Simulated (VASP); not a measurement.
Computed with PBEsol GGA, VASP's PBE PAW potentials (set 64) (plane waves; VASP 6.6.1).

Input for VASP

KPOINTS:
```
Automatic
0
Gamma
  5 7 7
```

INCAR:
```
ALGO  =  Normal
EDIFF  =  1E-6
EDIFFG  =  -0.01
ENCUT  =  620
GGA  =  PS
IBRION  =  2
ISIF  =  3
ISMEAR  =  0
LASPH  =  .TRUE.
LATTICE_CONSTRAINTS  =  .FALSE. .FALSE. .TRUE.
LCHARG  =  .FALSE.
LMAXMIX  =  4
LREAL  =  .FALSE.
LWAVE  =  .FALSE.
NELM  =  100
NSW  =  30
PREC  =  Accurate
SIGMA  =  0.05
SYSTEM  =  GaN
```

POSCAR:
```
GaN
1
    4.4956187074     0.0000000000     0.0000000000
    0.0000000000     3.1799454243     0.0000000000
    0.0000000000     0.0000000000     3.1775878144
Ga N
2 2
Direct
  1.0000000000   0.0000000000   1.0000000000
  0.5000000000   0.5000000000   0.5000000000
  0.2500000000   1.0000000000   0.5000000000
  0.7500000000   0.5000000000   0.0000000000
```

POTCAR, in this order: Ga_d N (PBE.64 set). Program: vasp_std.

What VASP printed:

**OSZICAR**
```
       N       E                     dE             d eps       ncg     rms          rms(c)
DAV:   1     0.279285519551E+03    0.27929E+03   -0.20606E+04  2302   0.332E+03
DAV:   2     0.605896650382E+01   -0.27323E+03   -0.26425E+03  2338   0.553E+02
DAV:   3    -0.284884852369E+02   -0.34547E+02   -0.34035E+02  2496   0.160E+02
DAV:   4    -0.298667354866E+02   -0.13783E+01   -0.13747E+01  2958   0.342E+01
DAV:   5    -0.298893004893E+02   -0.22565E-01   -0.22553E-01  2404   0.386E+00    0.102E+01
DAV:   6    -0.262196433693E+02    0.36697E+01   -0.13142E+01  3840   0.580E+01    0.305E+00
DAV:   7    -0.262960390955E+02   -0.76396E-01   -0.15594E+00  2160   0.111E+01    0.260E+00
DAV:   8    -0.262750896763E+02    0.20949E-01   -0.31200E-01  3754   0.840E+00    0.101E+00
DAV:   9    -0.262483882220E+02    0.26701E-01   -0.12620E-01  3678   0.615E+00    0.291E-01
DAV:  10    -0.262492518023E+02   -0.86358E-03   -0.64498E-03  2316   0.860E-01    0.125E-01
DAV:  11    -0.262491901387E+02    0.61664E-04   -0.74119E-04  3188   0.541E-01    0.200E-02
DAV:  12    -0.262491940961E+02   -0.39574E-05   -0.14368E-04  2592   0.961E-02    0.977E-03
DAV:  13    -0.262491936132E+02    0.48290E-06   -0.20406E-05  3072   0.103E-01    0.199E-03
DAV:  14    -0.262491936824E+02   -0.69215E-07   -0.16297E-06  1628   0.307E-02
   1 F= -.26249194E+02 E0= -.26249194E+02  d E =-.262492E+02
```

**OUTCAR**
```
------------------------ aborting loop because EDIFF is reached ----------------------------------------
  FORCE on cell =-STRESS in cart. coord.  units (eV):
  Direction    XX          YY          ZZ          XY          YZ          ZX
  --------------------------------------------------------------------------------------
  Total       -0.0296825     -0.0628510      0.0183145      0.0000000      0.0000000      0.0000000
  in kB       -1.0468995     -2.2167477      0.6459487      0.0000000      0.0000000      0.0000000
  external PRESSURE =      -0.8725662 kB  Pullay stress =       0.0000000 kB
  volume of cell :       45.43
      direct lattice vectors                 reciprocal lattice vectors
     4.495618707  0.000000000  0.000000000     0.222438793  0.000000000  0.000000000
     0.000000000  3.179945424  0.000000000     0.000000000  0.314470806  0.000000000
     0.000000000  0.000000000  3.177587814     0.000000000  0.000000000  0.314704127
  FREE ENERGIE OF THE ION-ELECTRON SYSTEM (eV)
  ---------------------------------------------------
  free  energy   TOTEN  =       -26.2491936824 eV

  energy  without entropy=      -26.2491936824  energy(sigma->0) =      -26.24919368

 reached required accuracy - stopping structural energy minimisation
```
(Selected blocks of OUTCAR.)

File OUTCAR:
```
 val. band max:        5.2351668271   @ k =   0.0000   0.0000   0.0000

 cond. band min:       6.9656309499   @ k =   0.0000   0.0000   0.0000


 Fermi energy:         5.4436615967

 k-point     1 :       0.0000    0.0000    0.0000
  band No.  band energies     occupation
      1     -10.7653      2.00000
      2      -9.6132      2.00000
      3      -8.1776      2.00000
      4      -8.1775      2.00000
      5      -8.1775      2.00000
      6      -8.0945      2.00000
      7      -7.8623      2.00000
      8      -7.8615      2.00000
      9      -7.8446      2.00000
     10      -7.8445      2.00000
     11      -7.7648      2.00000
     12      -6.1669      2.00000
     13      -0.9790      2.00000
     14       2.4677      2.00000
     15       2.4770      2.00000
     16       5.2322      2.00000
     17       5.2333      2.00000
     18       5.2352      2.00000
     19       6.9656      0.00000
     20       8.4596      0.00000
     21      11.8395      0.00000
     22      15.4814      0.00000

 k-point     2 :       0.2000    0.0000    0.0000
  band No.  band energies     occupation
      1     -10.6129      2.00000
      2      -9.6623      2.00000
      3      -8.1509      2.00000
      4      -8.1508      2.00000
      5      -8.1446      2.00000
      6      -8.0746      2.00000
      7      -7.8962      2.00000
      8      -7.8955      2.00000
      9      -7.8554      2.00000
     10      -7.8369      2.00000
     11      -7.7724      2.00000
     12      -6.6239      2.00000
     13      -0.3391      2.00000
     14       2.6908      2.00000
     15       2.6997      2.00000
     16       4.1368      2.00000
     17       4.9082      2.00000
     18       4.9122      2.00000
     19       8.0924      0.00000
     20       8.8303      0.00000
     21      11.9833      0.00000
     22      14.6420      0.00000

 k-point     3 :       0.4000    0.0000    0.0000
  band No.  band energies     occupation
      1     -10.2339      2.00000
...
```

The compound is GaN in the zinc blende structure, a metastable form; wurtzite is the usual one. This is a periodic bulk cell without surfaces or vacuum. It stands for the inside of a (110) epitaxial film: the first two lattice vectors are held at an in-plane strain of +0 % and +0 %, and only the third may relax.
